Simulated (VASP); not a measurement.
Input:

```
CELL_PARAMETERS angstrom
      3.82920     0.00000     0.00000
      0.00000     3.82920     0.00000
      0.00000     0.00000     3.82920
ATOMIC_POSITIONS crystal
  Cr 0.50000 0.00000 0.50000
  Cr 0.00000 0.50000 0.50000
  Cr 0.50000 0.50000 0.00000
  Ga 0.00000 0.00000 0.00000
  N  0.50000 0.50000 0.50000
```

Calculation: PBEsol GGA, VASP's PBE PAW potentials (set 64) (plane waves; VASP). Numerical set-up: 400 eV cut-off, 7×7×7 Γ-centred mesh, Gaussian smearing of 0.14 eV, potentials Cr_pv Ga_d N.

The run has a spin-polarised start. The moments fell to zero, so the bands are those of a non-magnetic state, the same for both spins. Other spin orders were not tried in this run.

### Question
Give the spin-up energies of bands 23 to 36 at the high-symmetry points, in eV from the Fermi level.

### Answer

| band | Γ | X | M | R |
|---|---|---|---|---|
| 23 | -2.60 | -2.50 | -1.13 | -1.15 |
| 24 | -2.60 | -1.38 | -1.13 | -1.15 |
| 25 | 0.11 | -0.58 | -0.96 | -1.15 |
| 26 | 0.11 | -0.36 | -0.96 | -0.94 |
| 27 | 0.11 | 0.07 | 0.00 | -0.94 |
| 28 | 0.49 | 0.07 | 0.11 | -0.94 |
| 29 | 0.49 | 0.33 | 0.46 | 0.55 |
| 30 | 1.64 | 0.73 | 0.61 | 0.55 |
| 31 | 1.82 | 1.29 | 0.76 | 1.59 |
| 32 | 1.82 | 1.29 | 1.90 | 1.59 |
| 33 | 1.82 | 1.82 | 2.11 | 1.59 |
| 34 | 2.02 | 3.27 | 2.11 | 2.65 |
| 35 | 2.02 | 3.91 | 4.86 | 3.69 |
| 36 | 2.02 | 5.15 | 5.62 | 3.69 |

It has no gap at this level: it comes out as a metal or semimetal.

The structure comes from a computed database's Cr3GaN entry (Pm-3m); how it stands against other phases isn't given here. The cell was not relaxed at this level.
